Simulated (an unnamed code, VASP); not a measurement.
**SnSe2: VASP beside the unnamed code**

Wanted: the spread between two codes on one cell, functional and k mesh. Of the first pair: The structure shown is the start of the unnamed-code relaxation below; VASP solves that cell, so the two are compared at the walk's first step.

Program: the unnamed code. Level of theory: plane waves, with VASP 6.6.1 beside it; PBE with D3(BJ). Results are calculated unless marked as measured.

**1. Set-up**

Symmetry: P-3m1, No. 164, trigonal system. Conventional cell: a = 3.780 Å, b = 3.780 Å, c = 6.140 Å, α = 90.00°, β = 90.00°, γ = 120.00°. Se has 3 Sn at 2.70 Å nearest. Nearest to Sn lie 6 Se at 2.70 Å. Farther neighbours and most contacts between anions are not listed.

Coordinates:

```cif
data_structure
_symmetry_space_group_name_H-M 'P 1'
_symmetry_Int_Tables_number 1
_cell_length_a 3.7800
_cell_length_b 3.7800
_cell_length_c 6.1400
_cell_angle_alpha 90.000
_cell_angle_beta 90.000
_cell_angle_gamma 120.000
_cell_volume 75.98
loop_
_atom_site_label
_atom_site_type_symbol
_atom_site_fract_x
_atom_site_fract_y
_atom_site_fract_z
_atom_site_occupancy
Se1 Se 0.33333 0.66667 0.00000 1
Se2 Se 0.66667 0.33333 0.51792 1
Sn3 Sn 0.00000 0.00000 0.25896 1
```

**2. The unnamed code: relaxation, PBE with D3(BJ)**

The unnamed code runs on its default PAW (the set named soft_2) files.

The two programs are compared at the cell with which this relaxation starts, whose forces are those of its first step.

input.yaml

```yaml
crystal:
  lattice:
    - [3.78, 0.0, 0.0]
    - [-1.89, 3.2735760263, 0.0]
    - [0.0, 0.0, 6.14]
  atoms:
    - { symbol: Se, position: [0.3333333333, 0.6666666667, 0.0] }
    - { symbol: Sn, position: [0.0, 0.0, 0.2589576547] }
    - { symbol: Se, position: [0.6666666667, 0.3333333333, 0.5179153094] }
kpoints:
  mp_grid: { grid: [8, 8, 4] }
scf:
  occupations: { method: fixed }
  max_iter: 120
hamiltonian:
  xc: pbe
  dispersion: d3bj
output: {}
relax:
  f_tol: 0.01
  max_steps: 40
  cell: { fix: [a, b, angles] }
```

Started as:

```
dft run input.yaml --threads 4 --pin off --max-ram 10240MiB --backend cpu --events-out ev --progress --plain --runs-dir out
```

Numbers of over 12 decimals in the logs are rounded to 6 here.

Log:

```text
Engine: dft, x86_64-unknown-linux-gnu
Pseudopotentials: kind: paw
Pseudopotential: Se, paw, valence charge 16, recommended cutoff 420 eV (normal), Se.paw
Pseudopotential: Sn, paw, valence charge 14, recommended cutoff 420 eV (normal), Sn.paw
Functional definition: PBE
  parameter kappa = 0.804
  parameter beta = 0.066725
  exchange = pbe_x(kappa = kappa, mu = beta*pi^2/3)
  correlation = pbe_c(beta = beta)
Crystal: 3 atoms, lattice volume = 75.977 Å³
Basis set: ecut = 420 eV, 1473 PW (Γ), exchange–correlation on 54×54×90 points (8 copies of the dense FFT grid, shifted against one another)
Bands: 28, of which v1, the nominal top of the filled ones, is band 23 counted from 1 (22 counted from 0)
Symmetry: 12 space group operations
Space group: P-3m1 (ITA 164), of the structure as read, at distance tolerance 4.2e-5 Å
k-points: 35 of 256
Non-local potential: Se, projectors of the file, l = 0: 2, l = 1: 2, l = 2: 3, l = 3: 1
Non-local potential: Sn, projectors of the file, l = 0: 2, l = 1: 2, l = 2: 2, l = 3: 2
PAW form: soft (Blöchl's): semilocal exchange-correlation on the pseudo side does not see the compensation charge
PAW one-centre angular grid: Se, 590 points (default); XC on 64 Gauss nodes
PAW one-centre angular grid: Sn, 590 points (default); XC on 64 Gauss nodes
Initial density: superposition of atomic densities (neutral atoms: chi_scale 0, normalization atom), corrected by the library's trained network
Initial wavefunctions: pseudopotential atomic-orbital guess
Functional: x = pbe(κ = 0.804, μ = 0.219515), c = pbe(β = 0.066725)
SCF iter   1: F=—  HF=-16964.402176 eV  |F-HF|=—  |Δ(HF+E_count)|=         —  Δρ=1.52e-3  dr2=2.09e-3  ethr=1.77e-3  ⟨swp⟩=5.0  Hψ=3568  notcnv=0  defer=103
preconditioner: auto → Resta (q_TF=auto, 2.509 Å⁻¹)  ε∞=2.8  [insulator: Δε(μ)=0.717 eV  Ē_g=16.148 eV  n_scr=22 (ndim 8)  ℏωp=21.7 eV  f_vac=0.054  ε∞_Penn≈2.8]
SCF iter   2: F=—  HF=-16964.401014 eV  |F-HF|=—  |Δ(HF+E_count)|=   1.16e-3  Δρ=7.10e-4  dr2=2.55e-4  ethr=4.54e-6  ⟨swp⟩=2.1  Hψ=2117  notcnv=0  defer=105
SCF iter   3: F=—  HF=-16964.401119 eV  |F-HF|=—  |Δ(HF+E_count)|=   1.05e-4  Δρ=3.38e-4  dr2=5.28e-5  ethr=5.55e-7  ⟨swp⟩=2.0  Hψ=1820  notcnv=0  defer=70
automatic band count: iteration 3 solves 27 bands in place of 28: the levels show a gap, and the empty bands left out lie too high to hold charge; the band table lists the bands solved (type scf.n_extra_bands for more)
SCF iter   4: F=—  HF=-16964.401151 eV  |F-HF|=—  |Δ(HF+E_count)|=   3.22e-5  Δρ=9.11e-5  dr2=4.73e-6  ethr=1.15e-7  ⟨swp⟩=2.0  Hψ=1195  notcnv=0  defer=6
SCF iter   5: F=—  HF=-16964.401155 eV  |F-HF|=—  |Δ(HF+E_count)|=   4.02e-6  Δρ=1.85e-5  dr2=3.46e-7  ethr=1.03e-8  ⟨swp⟩=2.0  Hψ=1221  notcnv=0  defer=12
SCF iter   6: F=-16964.401155 eV  HF=-16964.401155 eV  |F-HF|=5.26e-8  |Δ(HF+E_count)|=   4.26e-7  Δρ=6.30e-6  dr2=3.76e-8  ethr=2.17e-10  ⟨swp⟩=4.9  Hψ=3541  notcnv=0
SCF 1 converged in 6 iterations: F = -16964.401155 eV  dr2 = 3.76e-8
  greatest PAW one-centre occupation: 1.000 electrons in one spin orbital (limit 2), on the Se atom at site 2 (counted from 0), in its partial waves of l = 2
relax step   1: F+E_penalty+E_count = -16964.40115548 eV  Δ(F+E_penalty+E_count) = +0.000e0 eV  max|allowed force component| = 2.471e-1 eV/Å  Δτ_max = 0.0000 Å  P = +2.022 GPa  Ω = 75.977 Å³  fix = [a, b, alpha, beta, gamma]  reactions: a +2.382, b +2.382 GPa  (6 SCF iters, dr2 threshold 1.00e-7 eV, accepted)
[...]
relax step   2: F+E_penalty+E_count = -16964.37699931 eV  Δ(F+E_penalty+E_count) = +2.416e-2 eV  max|allowed force component| = 5.297e-1 eV/Å  Δτ_max = 0.0921 Å  P = -0.512 GPa  Ω = 75.386 Å³  energy of the carried Pulay correction = +1.407e-4 eV  fix = [a, b, alpha, beta, gamma]  (7 SCF iters, dr2 threshold 3.00e-7 eV, rejected (line search))
[...]
relax step   3: F+E_penalty+E_count = -16964.40741638 eV  Δ(F+E_penalty+E_count) = -6.261e-3 eV  max|allowed force component| = 1.883e-2 eV/Å  Δτ_max = 0.0351 Å  P = +1.210 GPa  Ω = 75.503 Å³  energy of the carried Pulay correction = +1.129e-4 eV  fix = [a, b, alpha, beta, gamma]  reactions: a +1.867, b +1.867 GPa  (9 SCF iters, accepted)
[...]
relax step   4: F+E_penalty+E_count = -16964.40744661 eV  Δ(F+E_penalty+E_count) = -3.023e-5 eV  max|allowed force component| = 6.130e-4 eV/Å  Δτ_max = 0.0023 Å  P = +1.267 GPa  Ω = 75.528 Å³  energy of the carried Pulay correction = +1.068e-4 eV  fix = [a, b, alpha, beta, gamma]  reactions: a +1.902, b +1.902 GPa  (4 SCF iters, dr2 threshold 2.66e-8 eV, accepted)
[...]
relax step   5: F+E_penalty+E_count = -16964.40735194 eV  Δ(F+E_penalty+E_count) = +9.467e-5 eV  max|allowed force component| = 6.105e-4 eV/Å  Δτ_max = 0.0000 Å  P = +1.265 GPa  Ω = 75.528 Å³  fix = [a, b, alpha, beta, gamma]  reactions: a +1.901, b +1.901 GPa  stress off target by 5.72e-3 GPa on what of the cell is left free  SCF on the basis re-selected at this cell (its energy is not comparable with the rows above)  (5 SCF iters)
basis re-selected at this cell: Δ(F+E_penalty+E_count) = +9.467e-5 eV, ΔP = -0.001 GPa vs the last step (what re-selecting the basis moved, of the pressure what is left beyond the Pulay correction that the steps carried, after the strain that the cell walked since its last selection, with what the two solves' SCF thresholds leave and, on support functions, any second-order correction that the steps lacked; it is no m [...]
SCF converged after 5 iterations
Free energy (F): -16964.407352 eV
Harris-Foulkes:  -16964.407352 eV  (|F-HF|=7.28e-12)
Internal energy: -16964.407352 eV  (E = F + TS)
E sigma→0 (E₀):  -16964.407352 eV
Fermi energy:    8.509398 eV
--- Per-component energies (eV) ---
  E_band       = -842.681394
  E_kinetic    = 425.303125
  E_local      = -5845.964906  (includes V_loc(G=0)·N_el)
  E_nonlocal   = -1222.356705
  E_hartree    = 3008.396783
  E_xc         = -590.094312
  E_vxc        = -291.684808  (∫ρ·V_xc dr)
  E_paw        = -7963.668297  (= ΣΔE_a)
  E_vpaw       = 75.229529  (= ΣTr[D̂ρ^β])
  E_aug_tail   = -0.001218  (compensation charges beyond the density's cutoff)
  E_ewald      = -4774.912320
  E_disp       = -1.109502  (pairwise vdW)
  E_smearing   = -0.000000  (= −TS)
  E_closure    = -0.000000  (closes the sum)
  Σ components = -16964.407352   (vs F -16964.407352, Δ=0.00e0)
--- Forces (eV/Å), atoms counted from 1 ---
  atom   1  Se     0.00000000     0.00000000     0.00061052
  atom   2  Sn     0.00000000    -0.00000000     0.00000000
  atom   3  Se     0.00000000    -0.00000000    -0.00061052
  max |Σ_I F_I| component: 4.63e-18 eV/Å
--- Stress (GPa, compression-positive) ---
        1.901042      -0.000000      -0.000000
        0.000000       1.901042      -0.000000
       -0.000000      -0.000000      -0.005715
  P = ⅓ Tr σ = 1.2655 GPa (12.655 kbar)
--- Relaxed structure (4 steps of the walk, 3 accepted, 1 SCFs on fresh bases) ---
  F+E_penalty+E_count = -16964.40735194 eV   max|allowed force component| = 6.105e-4 eV/Å   (the final SCF, on the basis selected at the relaxed cell)
  cell:  # Å, volume = 75.5281 Å³
    - [3.780000, 0, 0]
    - [-1.890000, 3.273576, 0]
    - [0, 0, 6.103718]
  atoms:
    - { symbol: Se, position: [0.333333, 0.666667, -0.00533676] }
    - { symbol: Sn, position: [0, 0, 0.258958] }
    - { symbol: Se, position: [0.666667, 0.333333, 0.523252] }
```

Run time: 2.7 s. Hardware: 4 threads of Intel Xeon 6975P-C (Granite Rapids), shared host; peak memory 0.47 GiB.

**3. VASP: single point, PBE with D3(BJ), start cell, pair 1**

The same cell, functional and mesh now go to VASP, with its own data sets.

Lines of VASP's logs that name or quote its potential files are left out.

INCAR

```
SYSTEM = SnSe2
PREC = Accurate
ENCUT = 400
EDIFF = 1E-06
NELM = 120
ISMEAR = 0
SIGMA = 0.01
LREAL = .FALSE.
ALGO = Normal
GGA = PE
IVDW = 12
NBANDS = 19
LORBIT = 11
LWAVE = .FALSE.
LCHARG = .FALSE.
ISIF = 2
LASPH = .TRUE.
GGA_COMPAT = .FALSE.
EFERMI = MIDGAP
```

POSCAR

```
SnSe2
1.0
    3.7800000000      0.0000000000      0.0000000000
   -1.8900000000      3.2735760000      0.0000000000
    0.0000000000      0.0000000000      6.1400000000
Se Sn
2 1
Direct
    0.3333333333      0.6666666667      0.0000000000
    0.6666666667      0.3333333333      0.5179153094
    0.0000000000      0.0000000000      0.2589576547
```

KPOINTS

```
Automatic mesh
0
Gamma
8 8 4
0 0 0
```

PAW data sets: Se and Sn_d (PBE family, release 64).

Started as:

```
mpirun -np 1 vasp_std
```

Log:

```text
[banner, memory and clock lines left out]
running    1 mpi-ranks, on    1 nodes
 distrk:  each k-point on    1 cores,    1 groups
 distr:  one band on    1 cores,    1 groups

 POSCAR found type information on POSCAR SeSn
 POSCAR found :  2 types and       3 ions
 LDA part: xc-table for (Slater+PW92), standard interpolation
 POSCAR, INCAR and KPOINTS ok, starting setup
 FFT: planning ... GRIDC
 FFT: planning ... GRID_SOFT
 FFT: planning ... GRID
 WAVECAR not read
 entering main loop
       N       E                     dE             d eps       ncg     rms          rms(c)
DAV:   1     0.184046152165E+03    0.18405E+03   -0.10988E+04  1336   0.135E+03
DAV:   2     0.811972274963E+01   -0.17593E+03   -0.17033E+03  1378   0.338E+02
DAV:   3    -0.114675135446E+02   -0.19587E+02   -0.19302E+02  1661   0.109E+02
DAV:   4    -0.120174299797E+02   -0.54992E+00   -0.54914E+00  1573   0.197E+01
DAV:   5    -0.120281530727E+02   -0.10723E-01   -0.10722E-01  1754   0.295E+00    0.513E+00
DAV:   6    -0.117912844864E+02    0.23687E+00   -0.50469E-01  1966   0.764E+00    0.331E+00
DAV:   7    -0.117731609712E+02    0.18124E-01   -0.15644E-01  1528   0.258E+00    0.101E+00
DAV:   8    -0.117731405568E+02    0.20414E-04   -0.11798E-02  1673   0.106E+00    0.284E-01
DAV:   9    -0.117735872365E+02   -0.44668E-03   -0.15261E-03  1469   0.282E-01    0.853E-02
DAV:  10    -0.117735921491E+02   -0.49126E-05   -0.11525E-04  1683   0.749E-02    0.339E-02
DAV:  11    -0.117736203510E+02   -0.28202E-04   -0.46263E-05  1408   0.385E-02    0.794E-03
DAV:  12    -0.117736205406E+02   -0.18963E-06   -0.19117E-06  1342   0.111E-02
   1 F= -.12875402E+02 E0= -.12875402E+02  d E =0.000000E+00
```

From OUTCAR (step 3):

```text
ion  position               nearest neighbor table
   1  0.333  0.667  0.000-   3 2.70   3 2.70   3 2.70
   2  0.667  0.333  0.518-   3 2.70   3 2.70   3 2.70
   3  0.000  0.000  0.259-   1 2.70   2 2.70   1 2.70   2 2.70   1 2.70   2 2.70

  LATTYP: Found a hexagonal cell.
 ALAT       =     3.7800000000
 C/A-ratio  =     1.6243386243

 Subroutine GETGRP returns: Found 12 space group operations
 (whereof  6 operations were pure point group operations)

The static configuration has the point symmetry C_3v.
 The point group associated with its full space group is D_3d.

 Found     35 irreducible k-points:

   k-points           NKPTS =     35   k-points in BZ     NKDIM =     35   number of bands    NBANDS=     19

   dimension x,y,z NGX =    28 NGY =   28 NGZ =   40
   dimension x,y,z NGXF=    56 NGYF=   56 NGZF=   80

   ENCUT  =  400.0 eV  29.40 Ry    5.42 a.u.   6.16  6.16 10.01*2*pi/ulx,y,z

   NELECT =      26.0000    total number of electrons

 k-points in reciprocal lattice and weights: Automatic mesh
   0.00000000  0.00000000  0.00000000       0.004
   0.12500000  0.00000000  0.00000000       0.023
   0.25000000  0.00000000  0.00000000       0.023
   0.37500000 -0.00000000  0.00000000       0.023
   0.50000000  0.00000000  0.00000000       0.012
   0.12500000  0.12500000  0.00000000       0.023
   0.25000000  0.12500000  0.00000000       0.047
   0.37500000  0.12500000  0.00000000       0.047
   0.25000000  0.25000000  0.00000000       0.023
[...]
0.25000000  0.25000000  0.50000000       0.023
   0.37500000  0.25000000  0.50000000       0.023

 average (electrostatic) potential at core
       1 -53.2024       2 -53.2024       3-102.4926

 E-fermi :   4.7223

 k-point     1 :       0.0000    0.0000    0.0000
  band No.  band energies     occupation
    ...
      9       3.8414      2.00000
     10       3.8414      2.00000
     11       4.0796      2.00000
     12       4.0796      2.00000
     13       4.2165      2.00000
     14       5.4636      0.00000
     15       7.5371      0.00000
     16       9.1090      0.00000
     17       9.1090      0.00000
     18      12.4025      0.00000
    ...

 k-point     2 :       0.1250    0.0000    0.0000
  band No.  band energies     occupation
    ...
      9       2.3633      2.00000
     10       3.2516      2.00000
     11       3.2624      2.00000
     12       4.3067      2.00000
     13       4.3215      2.00000
     14       6.4904      0.00000
     15       8.1624      0.00000
     16       8.8552      0.00000
     17       9.3666      0.00000
     18      12.0321      0.00000
    ...

 k-point     3 :       0.2500    0.0000    0.0000
  band No.  band energies     occupation
    ...
      9       0.7982      2.00000
     10       1.9828      2.00000
     11       2.5481      2.00000
     12       4.0647      2.00000
     13       4.3033      2.00000
     14       6.3762      0.00000
     15       8.3030      0.00000
     16       9.6886      0.00000
     17       9.9566      0.00000
     18      10.8224      0.00000
    ...

 Edisp (eV)   -1.10178

  Total       1.14958     1.14958     0.64571     0.00000     0.00000     0.00000
  in kB      24.24188    24.24188    13.61654     0.00000     0.00000     0.00000
  external pressure =       20.70 kB  Pullay stress =        0.00 kB

  energy-cutoff  :      400.00
  volume of cell :       75.98
      direct lattice vectors                 reciprocal lattice vectors
     3.780000000  0.000000000  0.000000000     0.264550265  0.152738168  0.000000000
    -1.890000000  3.273576000  0.000000000     0.000000000  0.305476335  0.000000000
     0.000000000  0.000000000  6.140000000     0.000000000  0.000000000  0.162866450

 POSITION                                       TOTAL-FORCE (eV/Angst)
 -----------------------------------------------------------------------------------
     -0.00000      2.18238      0.00000        -0.000000      0.000000     -0.262826
      1.89000      1.09119      3.18000         0.000000      0.000000      0.262826
      0.00000      0.00000      1.59000         0.000000      0.000000     -0.000000
 -----------------------------------------------------------------------------------
    total drift:                                0.000000      0.000000     -0.000074

  FREE ENERGIE OF THE ION-ELECTRON SYSTEM (eV)
  ---------------------------------------------------
  free  energy   TOTEN  =       -12.8754022498 eV

  energy  without entropy=      -12.8754022498  energy(sigma->0) =      -12.87540225

 total charge
# of ion       s       p       d       tot
------------------------------------------
    1        1.486   2.317   0.029   3.832
    2        1.486   2.317   0.029   3.832
    3        1.059   1.039  10.106  12.205
--------------------------------------------------
tot          4.032   5.673  10.165  19.870

[... 3 further parts left out ...]
```

The run ends at a pressure of 2.07 GPa, with forces up to 0.26 eV/Å.

**4. Differences**

Known differences besides the potentials themselves: fixed occupations in the unnamed code, narrow Gaussian smearing in VASP; the data sets hold 46 valence electrons in the unnamed code (on its default PAW (the set named soft_2) files) and 26 in VASP; the cutoff is 420 eV in the unnamed code and 400 eV in VASP. Total energies have different zeros and are not compared.

Forces (eV/Å; atoms numbered as in POSCAR):

```csv
atom,"unnamed code x, y, z","VASP x, y, z"
Se1,"0.000, 0.000, -0.247","0.000, 0.000, -0.263"
Se2,"0.000, 0.000, 0.247","0.000, 0.000, 0.263"
Sn3,"0.000, 0.000, 0.000","0.000, 0.000, 0.000"
```

The forces differ by 7.4 meV/Å r.m.s., which is 6.0 % of the r.m.s. force of 0.124 eV/Å (both taken over all components).

**5. The unnamed code: relaxation, PBE with D3(BJ)**

This run makes the geometry at which the two programs are then compared. The cell compared in this pair holds 75.53 Å³, against 75.98 Å³ for the pair before.

The structure compared here is the end of the unnamed-code relaxation.

This is the run of step 2 again, met here at its other cell.

**6. VASP: single point, PBE with D3(BJ), cell relaxed in part, pair 2**

The same cell, functional and mesh now go to VASP, with its own data sets.

INCAR: that of step 3 with these lines changed.

```diff
@@ -2,3 +2,3 @@
 PREC = Accurate
-ENCUT = 400
+ENCUT = 500
 EDIFF = 1E-06
```

POSCAR

```
SnSe2
1.0
    3.7800000000      0.0000000000      0.0000000000
   -1.8900000000      3.2735760263      0.0000000000
    0.0000000000      0.0000000000      6.1037181464
Se Sn
2 1
Direct
    0.3333333333      0.6666666667      0.9946632361
    0.6666666667      0.3333333333      0.5232520733
    0.0000000000      0.0000000000      0.2589576547
```

KPOINTS is that of step 3.

Started as:

```
mpirun -np 1 vasp_std
```

Log:

```text
[... set-up lines as in an earlier step ...]
 entering main loop
       N       E                     dE             d eps       ncg     rms          rms(c)
DAV:   1     0.203352884017E+03    0.20335E+03   -0.12380E+04  1362   0.157E+03
DAV:   2     0.110096853913E+02   -0.19234E+03   -0.18682E+03  1408   0.393E+02
DAV:   3    -0.112695123235E+02   -0.22279E+02   -0.21912E+02  1612   0.118E+02
DAV:   4    -0.120067108555E+02   -0.73720E+00   -0.73579E+00  1575   0.223E+01
[...]
DAV:  10    -0.117731168175E+02   -0.36193E-05   -0.11750E-04  1662   0.754E-02    0.335E-02
DAV:  11    -0.117731440641E+02   -0.27247E-04   -0.46930E-05  1393   0.396E-02    0.868E-03
DAV:  12    -0.117731440185E+02    0.45576E-07   -0.18276E-06  1313   0.101E-02
   1 F= -.12882363E+02 E0= -.12882363E+02  d E =0.000000E+00
```

Hardware: 1 MPI rank of Intel Xeon Platinum 8488C (Sapphire Rapids), shared host.

From OUTCAR (step 6):

```text
 Edisp (eV)   -1.10922

  Total       0.92989     0.92989     0.04083     0.00000     0.00000     0.00000
  in kB      19.72567    19.72567     0.86614     0.00000     0.00000     0.00000
  external pressure =       13.44 kB  Pullay stress =        0.00 kB

 POSITION                                       TOTAL-FORCE (eV/Angst)
 -----------------------------------------------------------------------------------
     -0.00000      2.18238      6.07114         0.000000     -0.000000     -0.014294
      1.89000      1.09119      3.19378        -0.000000      0.000000      0.014294
      0.00000      0.00000      1.58060        -0.000000      0.000000      0.000000
 -----------------------------------------------------------------------------------
    total drift:                                0.000000      0.000000     -0.000055

  FREE ENERGIE OF THE ION-ELECTRON SYSTEM (eV)
  ---------------------------------------------------
  free  energy   TOTEN  =       -12.8823632882 eV

  energy  without entropy=      -12.8823632882  energy(sigma->0) =      -12.88236329

[... 1 part as in an earlier step ...]

[... 2 further parts left out ...]
[key lines of the parts left out:]
E-fermi :   4.7926
```

The run ends at a pressure of 1.34 GPa, with forces up to 0.014 eV/Å.

**7. Comparison**

What differs besides the data sets and the points named for the pairs above, as far as they apply: the data sets hold 46 valence electrons in the unnamed code (on its default PAW (the set named soft_2) files) and 26 in VASP; the cutoff is 420 eV in the unnamed code and 500 eV in VASP; the unnamed code's pressure holds a Pulay correction, VASP's none. Total energies have different zeros and are not compared.

Both answers:

```csv
quantity,unnamed code,VASP,difference
pressure (GPa),1.27,1.34,-0.08
gap on the k mesh (eV),0.627,0.626,+0.001
```

The largest component of a force difference here is 15 meV/Å. A gap on the mesh is an upper bound, since the band edges may lie between its points.

**8. Summary of results**

| Item | Value |
| --- | --- |
| r.m.s. force difference (single point, PBE with D3(BJ), start cell, pair 1) | 7.4 meV/Å |
| difference in gap on the k mesh (single point, PBE with D3(BJ), cell relaxed in part, pair 2) | 0.0011 eV |
| r.m.s. force difference (single point, PBE with D3(BJ), cell relaxed in part, pair 2) | 7.0 meV/Å |

In words: The r.m.s. force difference is 7.4 meV/Å (single point, PBE with D3(BJ), start cell, pair 1), within the 12 meV/Å picked in this series as the mark of a large difference. The data sets hold unlike numbers of valence electrons (46 in the unnamed code and 26 in VASP), so part of the differences may come from the potentials. How closely two codes agree says nothing of how well the functional describes the real material.

[Lines on the potential files, build, host, timing and source positions are cut from VASP's logs without a mark.]

[Logs are printed without paths, hosts, clocks, repeated set-up lines and the standing remarks that a program may print on its own settings, such as how far it seeks lower states.]

[Hosts, paths, dates, database ids (printed as entryN), source tags and the programs' standing remarks are cut or masked in the printed files.]

[VASP runs that did not converge can be left out without a line of their own.]
